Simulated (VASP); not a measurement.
# Na3Ga (Fm-3m) in VASP: a series of runs

Na3Ga is run at these levels: PBEsol; tasks: single point.

Program: VASP 6.6.1. These are calculated values, not measurements. Logs are shortened: lines on timing, memory, paths and dates and some standing lists are left out, and cuts for length are marked.

### Step 1. The cell of the first run

The structure is cubic, space group Fm-3m (No. 225). The conventional cell has a = 6.191 Å, b = 6.191 Å, c = 6.191 Å, α = 90.00°, β = 90.00°, γ = 90.00°. Ga (site symmetry m-3m) has 14 Na at 2.68 to 3.10 Å within 3.5 Å. Na (site symmetry m-3m) has 8 Na at 2.68 Å and 6 Ga at 3.10 Å within 3.5 Å. Within 3.5 Å of Na (site symmetry -43m) lie 4 Ga at 2.68 Å and 10 Na at 2.68 to 3.10 Å.

### Step 2. Single point, PBEsol

File INCAR:

```
ALGO     = Normal         # electronic algorithm
EDIFF    = 1E-6           # SCF threshold, eV
ENCUT    = 500            # plane-wave cutoff, eV
GGA      = PS             # functional
GGA_COMPAT= F            
ISIF     = 2              # what is computed and relaxed
ISMEAR   = -1             # smearing method
LASPH    = T              # aspherical terms in the spheres
LCHARG   = T              # write CHGCAR
LELF     = T              # ELF
LREAL    = F              # projectors in reciprocal space
LVHAR    = T            
LWAVE    = F              # write WAVECAR
NBANDS   = 25             # bands
NELM     = 120            # most SCF steps
PREC     = Accurate       # precision mode
SIGMA    = 0.1            # smearing width, eV
```

File KPOINTS:

```
k-points
0
Gamma
  5 5 5
```

File POSCAR:

```
Na3Ga
1.0
    0.0000000000      3.0953192968      3.0953192968
    3.0953192968      0.0000000000      3.0953192968
    3.0953192968      3.0953192968      0.0000000000
Ga Na
1 3
Direct
    0.0000000000      0.0000000000      0.0000000000
    0.5000000000      0.5000000000      0.5000000000
    0.2500000000      0.2500000000      0.2500000000
    0.7500000000      0.7500000000      0.7500000000
```

Potentials or basis: VASP PAW PBE potentials, release 64 (Ga_d, Na_pv).

Started as:

```console
> cat potpaw_PBE.64/Ga_d/POTCAR potpaw_PBE.64/Na_pv/POTCAR > POTCAR
> mpirun -np 1 vasp_std > vasp.out
```

OUTCAR:

```text
EDIFF = 1E-6
   ENCUT = 500
   GGA = PS
   ISIF = 2
   ISMEAR = -1
   LASPH = T
   LREAL = F
   NELM = 120
   PREC = Accurate

 ion  position               nearest neighbor table
   1  0.000  0.000  0.000-   3 2.68   4 2.68   4 2.68   4 2.68   4 2.68   3 2.68   3 2.68   3 2.68

   2  0.500  0.500  0.500-   3 2.68   4 2.68   3 2.68   3 2.68   3 2.68   4 2.68   4 2.68   4 2.68

   3  0.250  0.250  0.250-   1 2.68   2 2.68   1 2.68   1 2.68   1 2.68   2 2.68   2 2.68   2 2.68

   4  0.750  0.750  0.750-   1 2.68   2 2.68   2 2.68   2 2.68   2 2.68   1 2.68   1 2.68   1 2.68

  LATTYP: Found a face centered cubic cell.
 ALAT       =     6.1906385936

  Lattice vectors:

 A1 = (   0.0000000000,   3.0953192968,   3.0953192968)
 A2 = (   3.0953192968,   0.0000000000,   3.0953192968)
 A3 = (   3.0953192968,   3.0953192968,   0.0000000000)

Analysis of symmetry for initial positions (statically):
=====================================================================
 Subroutine PRICEL returns:
 Original cell was already a primitive cell.

 Routine SETGRP: Setting up the symmetry group for a
 face centered cubic supercell.

 Subroutine GETGRP returns: Found 48 space group operations
 (whereof 48 operations were pure point group operations)
 out of a pool of 48 trial point group operations.

The static configuration has the point symmetry O_h .

Analysis of symmetry for dynamics (positions and initial velocities):
=====================================================================
 Subroutine PRICEL returns:
 Original cell was already a primitive cell.

 Routine SETGRP: Setting up the symmetry group for a
 face centered cubic supercell.

 Subroutine GETGRP returns: Found 48 space group operations
 (whereof 48 operations were pure point group operations)
 out of a pool of 48 trial point group operations.

The dynamic configuration has the point symmetry O_h .

 Subroutine INISYM returns: Found 48 space group operations
 (whereof 48 operations are pure point group operations),
 and found     1 'primitive' translations

----------------------------------------------------------------------------------------

                                     Primitive cell

  volume of cell :      59.3125

  direct lattice vectors                    reciprocal lattice vectors
     0.000000000  3.095319297  3.095319297    -0.161534224  0.161534224  0.161534224
     3.095319297  0.000000000  3.095319297     0.161534224 -0.161534224  0.161534224
     3.095319297  3.095319297  0.000000000     0.161534224  0.161534224 -0.161534224

  length of vectors
     4.377442529  4.377442529  4.377442529     0.279785483  0.279785483  0.279785483

  position of ions in fractional coordinates (direct lattice)
     0.000000000  0.000000000  0.000000000
     0.500000000  0.500000000  0.500000000
     0.250000000  0.250000000  0.250000000
     0.750000000  0.750000000  0.750000000

  ion indices of the primitive-cell ions
   primitive index   ion index
                 1           1
                 2           2
                 3           3
                 4           4

----------------------------------------------------------------------------------------

 KPOINTS: k-points

Automatic generation of k-mesh.
 Grid dimensions read from file:
 generate k-points for:    5    5    5

 Generating k-lattice:

  Cartesian coordinates                     Fractional coordinates (reciprocal lattice)
    -0.032306845  0.032306845  0.032306845     0.200000000  0.000000000  0.000000000
     0.032306845 -0.032306845  0.032306845     0.000000000  0.200000000  0.000000000
     0.032306845  0.032306845 -0.032306845     0.000000000  0.000000000  0.200000000

  Length of vectors
     0.055957097  0.055957097  0.055957097

  Shift w.r.t. Gamma in fractional coordinates (k-lattice)
     0.000000000  0.000000000  0.000000000

 Subroutine IBZKPT returns following result:
 ===========================================

 Found     10 irreducible k-points:

 Following reciprocal coordinates:
            Coordinates               Weight
  0.000000  0.000000  0.000000      1.000000
  0.200000  0.000000  0.000000      8.000000
  0.400000  0.000000  0.000000      8.000000
  0.200000  0.200000  0.000000      6.000000
  0.400000  0.200000  0.000000     24.000000
 -0.400000  0.200000  0.000000     24.000000
 -0.200000  0.200000  0.000000     12.000000
  0.400000  0.400000  0.000000      6.000000
 -0.400000  0.400000  0.000000     12.000000
 -0.400000  0.400000  0.200000     24.000000
   k-points           NKPTS =     10   k-points in BZ     NKDIM =     10   number of bands    NBANDS=     25
   number of dos      NEDOS =    301   number of ions     NIONS =      4
   total plane-waves  NPLWV =  32768
   dimension x,y,z NGX =    32 NGY =   32 NGZ =   32
   dimension x,y,z NGXF=    64 NGYF=   64 NGZF=   64
   ions per type =               1   3
   NGX,Y,Z   is equivalent  to a cutoff of  12.15, 12.15, 12.15 a.u.
   NGXF,Y,Z  is equivalent  to a cutoff of  24.31, 24.31, 24.31 a.u.
 SYSTEM =  unknown system
   PREC   = accura    normal or accurate (medium, high low for compatibility)
   ISTART =      0    job   : 0-new  1-cont  2-samecut
   ICHARG =      2    charge: 1-file 2-atom 10-const
   ISPIN  =      1    spin polarized calculation?
   LNONCOLLINEAR =      F non collinear calculations
   LSORBIT =      F    spin-orbit coupling
   LASPH  =      T    aspherical Exc in radial PAW
   ENCUT  =  500.0 eV  36.75 Ry    6.06 a.u.   7.98  7.98  7.98*2*pi/ulx,y,z
   NELM   =    120;   NELMIN=  2; NELMDL= -5     # of ELM steps
   EDIFF  = 0.1E-05   stopping-criterion for ELM
   LREAL  =      F    real-space projection
   EDIFFG = 0.1E-04   stopping-criterion for IOM
   NSW    =      0    number of steps for IOM
   IBRION =     -1    ionic relax: 0-MD 1-quasi-New 2-CG
   NFREE  =      0    steps in history (QN), initial steepest desc. (CG)
   ISIF   =      2    stress and relaxation
   ISYM   =      2    0-nonsym 1-usesym 2-fastsym
   POTIM  = 0.5000    time-step for ionic-motion
   TEBEG  =    0.0;   TEEND  =   0.0 temperature during run
   PSTRESS=    0.0 pullay stress
   NELECT =      34.0000    total number of electrons
   NUPDOWN=      -1.0000    fix difference up-down
   EMIN   =  10.00;   EMAX   =-10.00  energy-range for DOS
   EFERMI =   0.00;   METHOD = LEGACY
   ISMEAR =    -1;   SIGMA  =   0.10  broadening in eV -4-tet -1-fermi 0-gaus
   EFERMI_NEDOS =   21; number of points for ismear=-14 and -15
   IALGO  =     38    algorithm
   IMIX   =      4    mixing-type and parameters
     AMIX     =   0.40;   BMIX     =  1.00
     AMIX_MAG =   1.60;   BMIX_MAG =  1.00
  volume/ion in A,a.u.               =      14.83       100.07
  Fermi-wavevector in a.u.,A,eV,Ry     =   1.359938  2.569910 25.163031  1.849431
  Thomas-Fermi vector in A             =   2.486643
   LORBIT       =      0    0 simple, 1 ext, 2 COOP (PROOUT), +10 PAW based schemes
   GGA     = PS    functional components
   LHFCALC =     F    Hartree Fock is set to
   AEXX    =    0.0000 exact exchange contribution
   IVDW    =     0    specifies the selected vdW correction
   LEPSILON=     F    determine dielectric tensor
   LRPA    =     F    only Hartree local field effects (RPA)
 non-spin polarized calculation
  energy-cutoff  :      500.00
  volume of cell :       59.31
 maximum number of plane-waves:      1524
   NGX = 15   NGY = 15   NGZ = 15

 number of electron      34.0000001 magnetization

 Free energy of the ion-electron system (eV)
  ---------------------------------------------------
  ext. energy  EPLUGINS =         0.00000000
  ---------------------------------------------------
  free energy    TOTEN  =        -4.71748230 eV

  energy without entropy =       -4.65578120  energy(sigma->0) =       -4.68663175

 E-fermi :   4.7385     XC(G=0): -10.2798

 val. band max:        4.7220382477   @ k =  -0.4000   0.4000   0.0000
 cond. band min:       5.1079154576   @ k =   0.4000   0.2000   0.0000
 fundamental gap:      0.3858772098
 Fermi energy:         4.7384593880

 k-point     1 :       0.0000    0.0000    0.0000
  band No.  band energies     occupation
      1     -20.0030      2.00000
      2     -20.0030      2.00000
      3     -20.0030      2.00000
      4     -19.4151      2.00000
      5     -19.4151      2.00000
      6     -19.4151      2.00000
[... 17 lines left out ...]
     24      11.3535      0.00000
     25      13.4807      0.00000

 k-point     2 :       0.2000    0.0000    0.0000
  band No.  band energies     occupation
      1     -20.0111      2.00000
      2     -20.0106      2.00000
      3     -20.0106      2.00000
      4     -19.3999      2.00000
      5     -19.3999      2.00000
      6     -19.3869      2.00000
[... 17 lines left out ...]
     24      11.9769      0.00000
     25      12.9017      0.00000

 k-point     3 :       0.4000    0.0000    0.0000
  band No.  band energies     occupation
      1     -20.0223      2.00000
      2     -20.0223      2.00000
      3     -20.0209      2.00000
      4     -19.3694      2.00000
      5     -19.3694      2.00000
      6     -19.3617      2.00000
[... 17 lines left out ...]
     24      13.1568      0.00000
     25      15.7313      0.00000

 k-point     4 :       0.2000    0.2000    0.0000
  band No.  band energies     occupation
      1     -20.0211      2.00000
      2     -20.0211      2.00000
      3     -19.9985      2.00000
      4     -19.3985      2.00000
      5     -19.3985      2.00000
      6     -19.3679      2.00000
[... 17 lines left out ...]
     24      11.9520      0.00000
     25      14.0596      0.00000
[... 85 lines left out ...]
 k-point     8 :       0.4000    0.4000    0.0000
  band No.  band energies     occupation
      1     -20.0494      2.00000
      2     -20.0494      2.00000
      3     -19.9883      2.00000
      4     -19.4478      2.00000
      5     -19.3650      2.00000
      6     -19.3650      2.00000
[... 17 lines left out ...]
     24      15.6944      0.00000
     25      16.6273      0.00000

 k-point     9 :      -0.4000    0.4000    0.0000
  band No.  band energies     occupation
      1     -20.0486      2.00000
      2     -20.0479      2.00000
      3     -19.9969      2.00000
      4     -19.4536      2.00000
      5     -19.3622      2.00000
      6     -19.3513      2.00000
[... 17 lines left out ...]
     24      15.1536      0.00000
     25      16.8831      0.00000

 k-point    10 :      -0.4000    0.4000    0.2000
  band No.  band energies     occupation
      1     -20.0511      2.00000
      2     -20.0280      2.00000
      3     -20.0100      2.00000
      4     -19.4358      2.00000
      5     -19.3742      2.00000
      6     -19.3426      2.00000
[... 17 lines left out ...]
     24      14.4017      0.00000
     25      16.3210      0.00000

------------------------ aborting loop because EDIFF is reached ----------------------------------------

  FORCE on cell =-STRESS in cart. coord.  units (eV):
  Direction    XX          YY          ZZ          XY          YZ          ZX
  --------------------------------------------------------------------------------------
  -------------------------------------------------------------------------------------
  Total       11.1547457     11.1547457     11.1547457      0.0000000      0.0000000     -0.0000000
  in kB      301.3171797    301.3171797    301.3171797      0.0000000      0.0000000     -0.0000000
  external PRESSURE =     301.3171797 kB  Pullay stress =       0.0000000 kB

 VOLUME and BASIS-vectors are now :
 -----------------------------------------------------------------------------
  energy-cutoff  :      500.00
  volume of cell :       59.31
      direct lattice vectors                 reciprocal lattice vectors
     0.000000000  3.095319297  3.095319297    -0.161534224  0.161534224  0.161534224
     3.095319297  0.000000000  3.095319297     0.161534224 -0.161534224  0.161534224
     3.095319297  3.095319297  0.000000000     0.161534224  0.161534224 -0.161534224

 POSITION                                       TOTAL-FORCE (eV/Angst)
 -----------------------------------------------------------------------------------
      0.00000      0.00000      0.00000         0.000000      0.000000      0.000000
      3.09532      3.09532      3.09532         0.000000      0.000000      0.000000
      1.54766      1.54766      1.54766         0.000000      0.000000      0.000000
      4.64298      4.64298      4.64298        -0.000000     -0.000000     -0.000000
 -----------------------------------------------------------------------------------
    total drift:                                0.000000     -0.000000      0.000000

  FREE ENERGIE OF THE ION-ELECTRON SYSTEM (eV)
  ---------------------------------------------------
  free  energy   TOTEN  =        -4.7174822978 eV

  energy  without entropy=       -4.6557812041  energy(sigma->0) =       -4.68663175
```

Run time: 11 s. Hardware: 1 thread of Intel Xeon Platinum 8259CL at 2.50GHz (Skylake/Cascade Lake), shared host; peak memory 0.17 GiB.

What came out:

```yaml
Free_energy: -4.7175 eV
Pressure: 30.1 GPa
Band_gap_on_the_k_mesh: zero (bands 17 and 18 overlap by 2.03 eV)
```

Caveat: the cell stands under pressure; the PAW data sets were made with another functional, which shifts forces and pressure a little.

[end of part 1 of 2]
